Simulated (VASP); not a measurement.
Here is the system:

```
CELL_PARAMETERS angstrom
     10.93707     0.00000     0.00000
      0.00000    10.93707     0.00000
      0.00000     0.00000    10.93707
ATOMIC_POSITIONS crystal
  Si 0.50000 0.00000 0.00000
  Si 0.62500 0.12500 0.12500
  Si 0.75000 0.25000 0.00000
  Si 0.87500 0.37500 0.12500
  Si 0.75000 0.00000 0.25000
  Si 0.87500 0.12500 0.37500
  Si 0.00000 0.00000 0.00000
  Si 0.12500 0.12500 0.12500
  Si 0.25000 0.25000 0.00000
  Si 0.37751 0.37545 0.12185
  Si 0.50000 0.50000 0.00000
  Si 0.62500 0.62500 0.12500
  Si 0.75000 0.75000 0.00000
  Si 0.87500 0.87500 0.12500
  Si 0.25000 0.00000 0.25000
  Si 0.37813 0.12597 0.37459
  Si 0.50186 0.25453 0.25126
  Si 0.62057 0.37168 0.37634
  Si 0.75000 0.50000 0.25000
  Si 0.87500 0.62500 0.37500
  Si 0.50000 0.00000 0.50000
  Si 0.62500 0.12500 0.62500
  Si 0.75000 0.25000 0.50000
  Si 0.87500 0.37500 0.62500
  Si 0.75000 0.00000 0.75000
  Si 0.87500 0.12500 0.87500
  Si 0.00000 0.50000 0.00000
  Si 0.12500 0.62500 0.12500
  Si 0.25000 0.75000 0.00000
  Si 0.37500 0.87500 0.12500
  Si 0.00000 0.25000 0.25000
  Si 0.12562 0.37510 0.37506
  Si 0.24963 0.50040 0.25071
  Si 0.37072 0.62222 0.37282
  Si 0.50000 0.75000 0.25000
  Si 0.62500 0.87500 0.37500
  Si 0.00000 0.00000 0.50000
  Si 0.12500 0.12500 0.62500
  Si 0.24560 0.24642 0.49766
  Si 0.37826 0.37049 0.62154
  Si 0.49807 0.50037 0.49645
  Si 0.62500 0.62500 0.62500
  Si 0.75000 0.75000 0.50000
  Si 0.87500 0.87500 0.62500
  Si 0.25000 0.00000 0.75000
  Si 0.37500 0.12500 0.87500
  Si 0.50000 0.25000 0.75000
  Si 0.62500 0.37500 0.87500
  Si 0.75000 0.50000 0.75000
  Si 0.87500 0.62500 0.87500
  Si 0.00000 0.75000 0.25000
  Si 0.12500 0.87500 0.37500
  Si 0.00000 0.50000 0.50000
  Si 0.12500 0.62500 0.62500
  Si 0.25000 0.75000 0.50000
  Si 0.37500 0.87500 0.62500
  Si 0.00000 0.25000 0.75000
  Si 0.12500 0.37500 0.87500
  Si 0.25000 0.50000 0.75000
  Si 0.37500 0.62500 0.87500
  Si 0.50000 0.75000 0.75000
  Si 0.62500 0.87500 0.87500
  Si 0.00000 0.75000 0.75000
  Si 0.12500 0.87500 0.87500
  O  0.37300 0.37334 0.37745
```

Level of theory: PBE GGA, VASP's PBE PAW potentials (set 64) (plane waves; VASP 6.6.1). Settings: PREC = Normal, LREAL = Auto, ISYM = 0, EDIFF = 1E-5, 400 eV cut-off, 1×1×1 Γ-centred mesh, Gaussian smearing of 0.050 eV, potentials Si O.

The supercell is sampled at Γ alone, which is coarse: total energies, pressure and levels can be off, energies of defects by several tenths of an eV.

Q: The ions are relaxed. Predict the relaxed structure.

A: 
```
CELL_PARAMETERS angstrom
     10.93707     0.00000     0.00000
      0.00000    10.93707     0.00000
      0.00000     0.00000    10.93707
ATOMIC_POSITIONS crystal
  Si 0.50041 0.99742 0.99861
  Si 0.62618 0.12312 0.12289
  Si 0.75249 0.24922 0.99904
  Si 0.87468 0.37497 0.12402
  Si 0.74993 0.99977 0.24951
  Si 0.87426 0.12419 0.37506
  Si 0.99991 0.99948 0.99925
  Si 0.12451 0.12508 0.12565
  Si 0.25009 0.25006 0.00099
  Si 0.37473 0.37475 0.12699
  Si 0.49970 0.49965 0.00124
  Si 0.62454 0.62504 0.12605
  Si 0.75017 0.74976 0.99960
  Si 0.87509 0.87454 0.12621
  Si 0.24916 0.99812 0.24863
  Si 0.37689 0.11905 0.37258
  Si 0.50224 0.24782 0.24791
  Si 0.63105 0.37274 0.37258
  Si 0.75202 0.50030 0.24857
  Si 0.87511 0.62511 0.37502
  Si 0.50007 0.99847 0.50054
  Si 0.62414 0.12555 0.62487
  Si 0.75150 0.24942 0.50056
  Si 0.87452 0.37485 0.62648
  Si 0.75010 0.99962 0.74796
  Si 0.87608 0.12398 0.87380
  Si 0.99769 0.50023 0.99867
  Si 0.12401 0.62521 0.12307
  Si 0.24948 0.75202 0.99914
  Si 0.37461 0.87548 0.12397
  Si 0.99693 0.24923 0.24841
  Si 0.11798 0.37629 0.37212
  Si 0.24859 0.50158 0.24926
  Si 0.37361 0.63233 0.37191
  Si 0.50049 0.75345 0.24826
  Si 0.62546 0.87545 0.37528
  Si 0.00230 0.00204 0.49719
  Si 0.12907 0.12892 0.62113
  Si 0.27638 0.27687 0.47944
  Si 0.37594 0.37436 0.65025
  Si 0.47630 0.47674 0.48048
  Si 0.61910 0.61909 0.62022
  Si 0.74733 0.74719 0.49754
  Si 0.87485 0.87431 0.62394
  Si 0.24985 0.00249 0.74777
  Si 0.37396 0.12221 0.87856
  Si 0.50385 0.24610 0.75906
  Si 0.62750 0.37546 0.87898
  Si 0.74667 0.49998 0.74765
  Si 0.87348 0.62495 0.87366
  Si 0.00029 0.74916 0.24918
  Si 0.12443 0.87424 0.37481
  Si 0.99811 0.49975 0.50041
  Si 0.12604 0.62367 0.62415
  Si 0.24996 0.75170 0.50040
  Si 0.37500 0.87486 0.62656
  Si 0.00253 0.24977 0.74748
  Si 0.12249 0.37390 0.87816
  Si 0.24686 0.50306 0.75799
  Si 0.37561 0.62721 0.87855
  Si 0.50020 0.74679 0.74752
  Si 0.62542 0.87316 0.87377
  Si 0.00015 0.74939 0.74777
  Si 0.12434 0.87545 0.87387
  O  0.37259 0.37982 0.40454
```

Q: How much energy does the relaxation gain?

A: The energy (σ→0) changes by -21.6 meV/atom, in 34 ionic steps.

The cell is a supercell with a defect, built from Si (diamond): O_i. The oxygen starts near the tetrahedral interstitial site and ends up as a bridge between two Si atoms that are second neighbours of each other. This isn't the ground state of interstitial oxygen in silicon, where the oxygen sits in a bond between two nearest-neighbour Si atoms, so the energy gained is that of this path only. The run is not spin-polarised, so no state with unpaired spins was tried.
